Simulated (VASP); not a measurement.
# Lu2SiO5 (F-43m) in VASP: single point with PBE

Aim: the single point of Lu2SiO5 with PBE.

All numbers are computed with VASP 6.6.1; they aren't measurements. Logs are shortened: lines on timing, memory, paths and dates and some standing lists are left out, and cuts for length are marked.

### Step 1. The cell of the first run

It takes space group F-43m (No. 216, cubic). Conventional cell: a = 8.304 Å, b = 8.304 Å, c = 8.304 Å, α = 90.00°, β = 90.00°, γ = 90.00°. Lu (site symmetry -43m) has 16 O at 3.41 to 3.60 Å and 4 Si at 3.60 Å and 6 Lu at 4.15 Å within 4.5 Å. Lu (site symmetry -43m) has 4 O at 2.00 Å within 2.7 Å. Si (site symmetry -43m) has 4 O at 1.59 Å within 2.1 Å. Within 2.1 Å of O (site symmetry 3m) lie 1 Si at 1.59 Å and 1 Lu at 2.00 Å. Within 4.6 Å of O (site symmetry -43m) lie 12 O at 3.48 Å and 8 Lu at 3.60 Å and 6 Si at 4.15 Å.

The cell was generated, and may not be a known phase.

### Step 2. Single point, PBE

INCAR

```
PREC = Accurate
ENCUT = 600
EDIFF = 1E-6
ISMEAR = 0
SIGMA = 0.15
LREAL = F
LASPH = T
NELM = 120
ALGO = Normal
ISIF = 2
LWAVE = F
LCHARG = F
GGA = PE
NBANDS = 52
GGA_COMPAT = F
```

KPOINTS

```
regular mesh
0
Gamma
  3 3 3
```

POSCAR

```
Lu2SiO5
1.0
    0.0000000000      4.1517919776      4.1517919776
    4.1517919776      0.0000000000      4.1517919776
    4.1517919776      4.1517919776      0.0000000000
Lu Si O
2 1 5
Direct
    0.5000000000      0.5000000000      0.5000000000
    0.0000000000      0.0000000000      0.0000000000
    0.2500000000      0.2500000000      0.2500000000
    0.1393083906      0.1393083906      0.1393083906
    0.1393083906      0.1393083906      0.5820748282
    0.1393083906      0.5820748282      0.1393083906
    0.5820748282      0.1393083906      0.1393083906
    0.7500000000      0.7500000000      0.7500000000
```

Potentials or basis: VASP PAW PBE potentials, release 64 (Lu, Si, O).

Command:

```sh
cat potpaw_PBE.64/Lu/POTCAR potpaw_PBE.64/Si/POTCAR potpaw_PBE.64/O/POTCAR > POTCAR
mpirun -np 1 vasp_std > vasp.out
```

OUTCAR:

```text
PREC = Accurate
   ENCUT = 600
   EDIFF = 1E-6
   ISMEAR = 0
   LREAL = F
   LASPH = T
   NELM = 120
   ISIF = 2
   GGA = PE

 ion  position               nearest neighbor table
   1  0.500  0.500  0.500-
   2  0.000  0.000  0.000-   4 2.00   5 2.00   6 2.00   7 2.00
   3  0.250  0.250  0.250-   4 1.59   5 1.59   6 1.59   7 1.59
   4  0.139  0.139  0.139-   3 1.59   2 2.00
   5  0.139  0.139  0.582-   3 1.59   2 2.00
   6  0.139  0.582  0.139-   3 1.59   2 2.00
   7  0.582  0.139  0.139-   3 1.59   2 2.00
   8  0.750  0.750  0.750-

  LATTYP: Found a face centered cubic cell.
 ALAT       =     8.3035839552

  Lattice vectors:

 A1 = (   0.0000000000,   4.1517919776,   4.1517919776)
 A2 = (   4.1517919776,   0.0000000000,   4.1517919776)
 A3 = (   4.1517919776,   4.1517919776,   0.0000000000)

Analysis of symmetry for initial positions (statically):
=====================================================================
 Subroutine PRICEL returns:
 Original cell was already a primitive cell.

 Routine SETGRP: Setting up the symmetry group for a
 face centered cubic supercell.

 Subroutine GETGRP returns: Found 24 space group operations
 (whereof 24 operations were pure point group operations)
 out of a pool of 48 trial point group operations.

The static configuration has the point symmetry T_d .

Analysis of symmetry for dynamics (positions and initial velocities):
=====================================================================
 Subroutine PRICEL returns:
 Original cell was already a primitive cell.

 Routine SETGRP: Setting up the symmetry group for a
 face centered cubic supercell.

 Subroutine GETGRP returns: Found 24 space group operations
 (whereof 24 operations were pure point group operations)
 out of a pool of 48 trial point group operations.

The dynamic configuration has the point symmetry T_d .

 Subroutine INISYM returns: Found 24 space group operations
 (whereof 24 operations are pure point group operations),
 and found     1 'primitive' translations

----------------------------------------------------------------------------------------

                                     Primitive cell

  volume of cell :     143.1320

  direct lattice vectors                    reciprocal lattice vectors
     0.000000000  4.151791978  4.151791978    -0.120429926  0.120429926  0.120429926
     4.151791978  0.000000000  4.151791978     0.120429926 -0.120429926  0.120429926
     4.151791978  4.151791978  0.000000000     0.120429926  0.120429926 -0.120429926

  length of vectors
     5.871520523  5.871520523  5.871520523     0.208590750  0.208590750  0.208590750

  position of ions in fractional coordinates (direct lattice)
     0.500000000  0.500000000  0.500000000
     0.000000000  0.000000000  0.000000000
     0.250000000  0.250000000  0.250000000
     0.139308391  0.139308391  0.139308391
     0.139308391  0.139308391  0.582074828
     0.139308391  0.582074828  0.139308391
     0.582074828  0.139308391  0.139308391
     0.750000000  0.750000000  0.750000000

  ion indices of the primitive-cell ions
   primitive index   ion index
                 1           1
                 2           2
                 3           3
                 4           4
                 5           5
                 6           6
                 7           7
                 8           8

----------------------------------------------------------------------------------------

 KPOINTS: regular mesh

Automatic generation of k-mesh.
 Grid dimensions read from file:
 generate k-points for:    3    3    3

 Generating k-lattice:

  Cartesian coordinates                     Fractional coordinates (reciprocal lattice)
    -0.040143309  0.040143309  0.040143309     0.333333333  0.000000000  0.000000000
     0.040143309 -0.040143309  0.040143309     0.000000000  0.333333333  0.000000000
     0.040143309  0.040143309 -0.040143309     0.000000000  0.000000000  0.333333333

  Length of vectors
     0.069530250  0.069530250  0.069530250

  Shift w.r.t. Gamma in fractional coordinates (k-lattice)
     0.000000000  0.000000000  0.000000000

 Subroutine IBZKPT returns following result:
 ===========================================

 Found      4 irreducible k-points:

 Following reciprocal coordinates:
            Coordinates               Weight
  0.000000  0.000000  0.000000      1.000000
  0.333333  0.000000  0.000000      8.000000
  0.333333  0.333333  0.000000      6.000000
 -0.333333  0.333333  0.000000     12.000000
   k-points           NKPTS =      4   k-points in BZ     NKDIM =      4   number of bands    NBANDS=     52
   number of dos      NEDOS =    301   number of ions     NIONS =      8
   total plane-waves  NPLWV = 110592
   dimension x,y,z NGX =    48 NGY =   48 NGZ =   48
   dimension x,y,z NGXF=    96 NGYF=   96 NGZF=   96
   ions per type =               2   1   5
   NGX,Y,Z   is equivalent  to a cutoff of  13.59, 13.59, 13.59 a.u.
   NGXF,Y,Z  is equivalent  to a cutoff of  27.18, 27.18, 27.18 a.u.
 SYSTEM =  unknown system
   PREC   = accura    normal or accurate (medium, high low for compatibility)
   ISTART =      0    job   : 0-new  1-cont  2-samecut
   ICHARG =      2    charge: 1-file 2-atom 10-const
   ISPIN  =      1    spin polarized calculation?
   LNONCOLLINEAR =      F non collinear calculations
   LSORBIT =      F    spin-orbit coupling
   LASPH  =      T    aspherical Exc in radial PAW
   ENCUT  =  600.0 eV  44.10 Ry    6.64 a.u.  11.73 11.73 11.73*2*pi/ulx,y,z
   NELM   =    120;   NELMIN=  2; NELMDL= -5     # of ELM steps
   EDIFF  = 0.1E-05   stopping-criterion for ELM
   LREAL  =      F    real-space projection
[... 7 lines left out ...]
   TEBEG  =    0.0;   TEEND  =   0.0 temperature during run
   PSTRESS=    0.0 pullay stress
   NELECT =      84.0000    total number of electrons
   NUPDOWN=      -1.0000    fix difference up-down
   EMIN   =  10.00;   EMAX   =-10.00  energy-range for DOS
   EFERMI =   0.00;   METHOD = LEGACY
   ISMEAR =     0;   SIGMA  =   0.15  broadening in eV -4-tet -1-fermi 0-gaus
   EFERMI_NEDOS =   21; number of points for ismear=-14 and -15
   IALGO  =     38    algorithm
   IMIX   =      4    mixing-type and parameters
     AMIX     =   0.40;   BMIX     =  1.00
     AMIX_MAG =   1.60;   BMIX_MAG =  1.00
  volume/ion in A,a.u.               =      17.89       120.74
  Fermi-wavevector in a.u.,A,eV,Ry     =   1.370637  2.590128 25.560515  1.878645
  Thomas-Fermi vector in A             =   2.496405
   LORBIT       =      0    0 simple, 1 ext, 2 COOP (PROOUT), +10 PAW based schemes
   GGA     = PE    functional components
   LHFCALC =     F    Hartree Fock is set to
   AEXX    =    0.0000 exact exchange contribution
   IVDW    =     0    specifies the selected vdW correction
   LEPSILON=     F    determine dielectric tensor
   LRPA    =     F    only Hartree local field effects (RPA)
 non-spin polarized calculation
 Gauss-broadening in eV      SIGMA  =   0.15
  energy-cutoff  :      600.00
  volume of cell :      143.13
 maximum number of plane-waves:      4813
   NGX = 23   NGY = 23   NGZ = 23

 number of electron      84.0000009 magnetization

 Free energy of the ion-electron system (eV)
  ---------------------------------------------------
  ext. energy  EPLUGINS =         0.00000000
  ---------------------------------------------------
  free energy    TOTEN  =       -54.91582866 eV

  energy without entropy =      -54.89728117  energy(sigma->0) =      -54.90655491

 E-fermi :   1.1682     XC(G=0):  -9.2593

 val. band max:        0.9850984868   @ k =  -0.3333   0.3333   0.0000
 cond. band min:       2.0878264616   @ k =   0.3333   0.0000   0.0000
 fundamental gap:      1.1027279749
 Fermi energy:         1.1682475592

 k-point     1 :       0.0000    0.0000    0.0000
  band No.  band energies     occupation
      1     -58.1133      2.00000
      2     -52.8275      2.00000
      3     -28.6037      2.00000
      4     -28.6037      2.00000
      5     -28.6037      2.00000
      6     -24.0024      2.00000
[... 44 lines left out ...]
     51       6.9564      0.00000
     52       7.6326      0.00000

 k-point     2 :       0.3333    0.0000    0.0000
  band No.  band energies     occupation
      1     -58.1133      2.00000
      2     -52.8275      2.00000
      3     -28.6042      2.00000
      4     -28.6038      2.00000
      5     -28.6038      2.00000
      6     -24.0161      2.00000
[... 44 lines left out ...]
     51       6.9578      0.00000
     52       7.6973      0.00000

 k-point     3 :       0.3333    0.3333    0.0000
  band No.  band energies     occupation
      1     -58.1133      2.00000
      2     -52.8275      2.00000
      3     -28.6042      2.00000
      4     -28.6039      2.00000
      5     -28.6039      2.00000
      6     -24.0192      2.00000
[... 44 lines left out ...]
     51       7.0304      0.00000
     52       7.1279      0.00000

 k-point     4 :      -0.3333    0.3333    0.0000
  band No.  band energies     occupation
      1     -58.1133      2.00000
      2     -52.8275      2.00000
      3     -28.6043      2.00000
      4     -28.6041      2.00000
      5     -28.6039      2.00000
      6     -24.0232      2.00000
[... 44 lines left out ...]
     51       7.0893      0.00000
     52       7.2385      0.00000

------------------------ aborting loop because EDIFF is reached ----------------------------------------

  FORCE on cell =-STRESS in cart. coord.  units (eV):
  Direction    XX          YY          ZZ          XY          YZ          ZX
  --------------------------------------------------------------------------------------
  -------------------------------------------------------------------------------------
  Total        0.5387062      0.5387062      0.5387062      0.0000000      0.0000000      0.0000000
  in kB        6.0301179      6.0301179      6.0301179      0.0000000      0.0000000      0.0000000
  external PRESSURE =       6.0301179 kB  Pullay stress =       0.0000000 kB

 VOLUME and BASIS-vectors are now :
 -----------------------------------------------------------------------------
  energy-cutoff  :      600.00
  volume of cell :      143.13
      direct lattice vectors                 reciprocal lattice vectors
     0.000000000  4.151791978  4.151791978    -0.120429926  0.120429926  0.120429926
     4.151791978  0.000000000  4.151791978     0.120429926 -0.120429926  0.120429926
     4.151791978  4.151791978  0.000000000     0.120429926  0.120429926 -0.120429926

 POSITION                                       TOTAL-FORCE (eV/Angst)
 -----------------------------------------------------------------------------------
      4.15179      4.15179      4.15179         0.000000      0.000000      0.000000
      0.00000      0.00000      0.00000         0.000000      0.000000      0.000000
      2.07590      2.07590      2.07590         0.000000      0.000000      0.000000
      1.15676      1.15676      1.15676         0.027715      0.027715      0.027715
      2.99503      2.99503      1.15676        -0.027715     -0.027715      0.027715
      2.99503      1.15676      2.99503        -0.027715      0.027715     -0.027715
      1.15676      2.99503      2.99503         0.027715     -0.027715     -0.027715
      6.22769      6.22769      6.22769         0.000000      0.000000      0.000000
 -----------------------------------------------------------------------------------
    total drift:                               -0.000002     -0.000002     -0.000003

  FREE ENERGIE OF THE ION-ELECTRON SYSTEM (eV)
  ---------------------------------------------------
  free  energy   TOTEN  =       -54.9158286596 eV

  energy  without entropy=      -54.8972811700  energy(sigma->0) =      -54.90655491
```

Wall time 89 s (1 thread of Intel Xeon (Emerald Rapids), shared host); peak memory 0.34 GiB.

Results:

```
Free energy            : -54.9158 eV
Pressure               : 0.6 GPa
Largest force          : 0.048 eV/Å
Band gap on the k mesh : zero (bands 42 and 43 overlap by 0.09 eV)
```

Forces on the atoms (eV/Å):
```
Lu   0.000  0.000  0.000
Lu   0.000  0.000  0.000
Si   0.000  0.000  0.000
O    0.028  0.028  0.028
O   -0.028 -0.028  0.028
O   -0.028  0.028 -0.028
O    0.028 -0.028 -0.028
O    0.000  0.000  0.000
```

Levels at points of the mesh, in eV from the Fermi level:
| k point | band 40 | band 41 | band 42 | band 43 | band 44 | band 45 |
| --- | --- | --- | --- | --- | --- | --- |
| (0.00, 0.00, 0.00) | -0.44 | -0.28 | -0.28 | -0.28 | 1.89 | 1.89 |

Caveat: the k points lie up to 0.44 Å⁻¹ apart; semilocal functionals underestimate gaps, and a narrow one can read as zero; spin-orbit coupling is left out, which moves the levels of the heavy elements.

The gap in the log of VASP goes by the Fermi energy; the results here count the filled bands.